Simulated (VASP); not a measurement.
# Cu₁₂CO: harmonic vibrations of an adsorbate, by atoms left free

Cu₁₂CO, slab, 14 atoms in the cell. PBE, harmonic vibrations; PAW potentials Cu, C, O (PBE set).

| Atoms left free | Zero-point energy (eV) | Vibrational entropy at 298 K (meV/K) | Displaced cells | Ionic steps, all stages | Electronic steps, all stages | Time (s) |
|---|---|---|---|---|---|---|
| the adsorbate | 0.178 | 0.471 | 12 | 50 | 696 | 768 |
| the adsorbate and the three nearest surface atoms | 0.263 | 1.586 | 30 | 68 | 920 | 1170 |
| the adsorbate and four metal atoms around it | 0.289 | 2.044 | 36 | 74 | 997 | 1258 |

Limits: the slab is thin and the surface cell small, so the value carries both errors; the zero-point energy and the entropy count all atoms left free, so they grow with their number.

## Input of the first row

INCAR.step1:
```
SYSTEM = Cu12CO
PREC = Accurate ; ENCUT = 400
EDIFF = 1E-7 ; ISMEAR = 1
SIGMA = 0.1 ; LREAL = .FALSE.
LASPH = .TRUE. ; NELM = 100
ALGO = Normal ; LWAVE = .FALSE.
LCHARG = .FALSE. ; KPAR = 2
IBRION = 2 ; NSW = 100
ISIF = 2 ; EDIFFG = -0.01
POTIM = 0.5
```

INCAR.step2, as INCAR.step1 but for:
```
- IBRION = 2
- NSW = 100
- ISIF = 2
- EDIFFG = -0.01
- POTIM = 0.5
+ IBRION = 5
+ NFREE = 2
+ POTIM = 0.015
+ NSW = 1
```

KPOINTS:
```
k-points
0
Gamma
  4 4 1
```

POSCAR.step1:
```
Cu12CO
1.0
    5.0681933396      0.0000000000      0.0000000000
    2.5340966698      4.3891841834      0.0000000000
    0.0000000000      0.0000000000     20.4525710000
Cu C O
12 1 1
Selective dynamics
Direct
    0.0000000000      0.0000000000      0.2933616512  F F F
    0.5000000000      0.0000000000      0.2933616512  F F F
    0.0000000000      0.5000000000      0.2933616512  F F F
    0.5000000000      0.5000000000      0.2933616512  F F F
   -0.1666666667      0.3333333333      0.3939008695  T T T
    0.3333333333      0.3333333333      0.3939008695  T T T
   -0.1666666667      0.8333333333      0.3939008695  T T T
    0.3333333333      0.8333333333      0.3939008695  T T T
    0.0000000000      0.0000000000      0.4944400878  T T T
    0.5000000000      0.0000000000      0.4944400878  T T T
    0.0000000000      0.5000000000      0.4944400878  T T T
    0.5000000000      0.5000000000      0.4944400878  T T T
    0.1666666667      0.1666666667      0.5667274543  T T T
    0.1666666667      0.1666666667      0.6239329763  T T T
```

POSCAR.step2:
```
Cu12CO
1.0
    5.0681933396      0.0000000000      0.0000000000
    2.5340966698      4.3891841834      0.0000000000
    0.0000000000      0.0000000000     20.4525710000
Cu C O
12 1 1
Selective dynamics
Direct
    0.0000000000      0.0000000000      0.2933616512  F F F
    0.5000000000      0.0000000000      0.2933616512  F F F
    0.0000000000      0.5000000000      0.2933616512  F F F
    0.5000000000      0.5000000000      0.2933616512  F F F
    0.8348260211      0.3325869894      0.3954104635  F F F
    0.3325869894      0.3325869894      0.3954104635  F F F
    0.8333333333      0.8333333333      0.4001043043  F F F
    0.3325869894      0.8348260211      0.3954104635  F F F
    0.9986439943      0.9986439943      0.5014200911  F F F
    0.5027120115      0.9986439943      0.5014200911  F F F
    0.9986439943      0.5027120115      0.5014200911  F F F
    0.5000000000      0.5000000000      0.4946328237  F F F
    0.1666666667      0.1666666667      0.5688692555  T T T
    0.1666666667      0.1666666667      0.6267813768  T T T
```

Commands (each step's output is kept before the next begins):
```
cat potpaw_PBE.64/Cu/POTCAR potpaw_PBE.64/C/POTCAR potpaw_PBE.64/O/POTCAR > POTCAR
cp INCAR.step1 INCAR
cp POSCAR.step1 POSCAR
mpirun -np 8 vasp_std > vasp.out
# POSCAR: the relaxed cell, only the named atoms free
cp INCAR.step2 INCAR
cp POSCAR.step2 POSCAR
mpirun -np 8 vasp_std > vasp.out
```

VASP 6.6.1 took 768 s on 8 cores (Intel Xeon 6975P-C (Granite Rapids)), a shared host.
